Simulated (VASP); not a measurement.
All values below come from PBE GGA, VASP's PBE PAW potentials (set 64) (plane waves; VASP 6.6.1).

Input for VASP

**POSCAR**
```
Mg
1.0
  3.2100000000   0.0000000000   0.0000000000
 -1.6050000000   2.7799420000   0.0000000000
  0.0000000000   0.0000000000   5.2100000000
Mg
2
direct
  0.6666670000   0.3333330000   0.7500000000
  0.3333330000   0.6666670000   0.2500000000
```

INCAR:
```
ALGO  =  Normal
EDIFF  =  1E-6
EDIFFG  =  -0.01
ENCUT  =  480
GGA  =  PE
IBRION  =  2
ISIF  =  3
ISMEAR  =  1
LASPH  =  T
LCHARG  =  F
LREAL  =  F
LWAVE  =  F
NELM  =  100
NSW  =  60
PREC  =  Accurate
SIGMA  =  0.1
SYSTEM  =  Mg
```

### KPOINTS
```
K-points
0
Gamma
 12 12 7
0 0 0
```

POTCAR, in this order: Mg (PBE.64 set). Program: vasp_std.

The resulting files:

### OSZICAR
```
       N       E                     dE             d eps       ncg     rms          rms(c)
DAV:   1    -0.161713500483E+00   -0.16171E+00   -0.12383E+03   912   0.444E+02
DAV:   2    -0.300498057828E+01   -0.28433E+01   -0.26201E+01  1206   0.277E+01
DAV:   3    -0.302408722827E+01   -0.19107E-01   -0.18844E-01  1326   0.315E+00
DAV:   4    -0.302414162114E+01   -0.54393E-04   -0.54390E-04  1278   0.141E-01
DAV:   5    -0.302414185688E+01   -0.23574E-06   -0.23583E-06  1302   0.720E-03    0.967E-01
DAV:   6    -0.301817680950E+01    0.59650E-02   -0.64942E-04  1086   0.292E-01    0.620E-01
DAV:   7    -0.301066838663E+01    0.75084E-02   -0.25413E-03   984   0.506E-01    0.347E-02
DAV:   8    -0.301068153983E+01   -0.13153E-04   -0.14127E-05  1464   0.334E-02    0.777E-03
DAV:   9    -0.301067996889E+01    0.15709E-05   -0.12877E-06  1086   0.797E-03    0.637E-04
DAV:  10    -0.301067972590E+01    0.24299E-06   -0.54693E-09   702   0.687E-04
   1 F= -.30106797E+01 E0= -.30104171E+01  d E =-.301068E+01
       N       E                     dE             d eps       ncg     rms          rms(c)
DAV:   1    -0.301349873844E+01   -0.28188E-02   -0.93503E-03  1242   0.591E-01    0.339E-02
DAV:   2    -0.301348671753E+01    0.12021E-04   -0.33456E-05  1074   0.405E-02    0.217E-02
DAV:   3    -0.301347733716E+01    0.93804E-05   -0.43160E-06  1194   0.146E-02    0.794E-04
DAV:   4    -0.301347718995E+01    0.14721E-06   -0.42010E-08   588   0.167E-03
   2 F= -.30134772E+01 E0= -.30134609E+01  d E =-.279746E-02
       N       E                     dE             d eps       ncg     rms          rms(c)
DAV:   1    -0.301406690542E+01   -0.58957E-03   -0.40695E-03  1224   0.393E-01    0.195E-02
DAV:   2    -0.301406379630E+01    0.31091E-05   -0.14468E-05  1074   0.267E-02    0.125E-02
DAV:   3    -0.301406177474E+01    0.20216E-05   -0.10385E-06  1068   0.830E-03    0.476E-04
DAV:   4    -0.301406166132E+01    0.11343E-06   -0.15246E-08   576   0.985E-04
   3 F= -.30140617E+01 E0= -.30141961E+01  d E =-.338194E-02
       N       E                     dE             d eps       ncg     rms          rms(c)
DAV:   1    -0.301435734024E+01   -0.29557E-03   -0.13195E-03  1272   0.199E-01    0.115E-02
DAV:   2    -0.301435605332E+01    0.12869E-05   -0.64653E-06  1038   0.196E-02    0.732E-03
DAV:   3    -0.301435455160E+01    0.15017E-05   -0.13018E-06   840   0.595E-03    0.203E-04
DAV:   4    -0.301435455779E+01   -0.61961E-08   -0.31425E-08   540   0.137E-03
   4 F= -.30143546E+01 E0= -.30145438E+01  d E =-.292896E-03
       N       E                     dE             d eps       ncg     rms          rms(c)
DAV:   1    -0.301440080797E+01   -0.46256E-04   -0.46783E-04  1272   0.118E-01    0.809E-03
DAV:   2    -0.301440002895E+01    0.77902E-06   -0.23523E-06  1020   0.118E-02
   5 F= -.30144000E+01 E0= -.30146026E+01  d E =-.338368E-03
```

File OUTCAR:
```
------------------------ aborting loop because EDIFF is reached ----------------------------------------
  FORCE on cell =-STRESS in cart. coord.  units (eV):
  Direction    XX          YY          ZZ          XY          YZ          ZX
  --------------------------------------------------------------------------------------
  Total        0.0124810      0.0124810      0.0175585      0.0000000      0.0000000      0.0000000
  in kB        0.4381522      0.4381524      0.6163998      0.0000000      0.0000000      0.0000000
  external PRESSURE =       0.4975681 kB  Pullay stress =       0.0000000 kB
  volume of cell :       45.64
      direct lattice vectors                 reciprocal lattice vectors
     3.210294666 -0.000000000  0.000000000     0.311497885  0.179843359 -0.000000000
    -1.605147333  2.780197188 -0.000000000     0.000000000  0.359686717 -0.000000000
    -0.000000000  0.000000000  5.113460603    -0.000000000  0.000000000  0.195562277
 POSITION                                       TOTAL-FORCE (eV/Angst)
 -----------------------------------------------------------------------------------
      1.60515      0.92673      3.83510        -0.000000      0.000000      0.000000
     -0.00000      1.85347      1.27837         0.000000     -0.000000      0.000000
 -----------------------------------------------------------------------------------
    total drift:                                0.000005     -0.000003      0.000001
  FREE ENERGIE OF THE ION-ELECTRON SYSTEM (eV)
  ---------------------------------------------------
  free  energy   TOTEN  =        -3.0144000290 eV

  energy  without entropy=       -3.0150076927  energy(sigma->0) =       -3.01460258

 reached required accuracy - stopping structural energy minimisation
```
(Selected blocks of OUTCAR.)

### CONTCAR
```
Mg
   1.00000000000000
     3.2102946657394478   -0.0000000000000000    0.0000000000000000
    -1.6051473328697239    2.7801971881077074   -0.0000000000000000
    -0.0000000000000000    0.0000000000000000    5.1134606032598828
  Mg
     2
Direct
     0.6666669999999968    0.3333330000000032    0.7500000000000000
     0.3333330000000032    0.6666669999999968    0.2500000000000000
```

The compound is Mg in the hcp structure. This run relaxes it on a single k-mesh, without a convergence test. Its c/a comes out clearly lower than well-converged PBE gives (close to the ideal ratio), most likely because the mesh is too coarse for this smearing, so the shortening of c shouldn't be taken as PBE's own result. Symmetry was kept, so distortions that lower it aren't found.
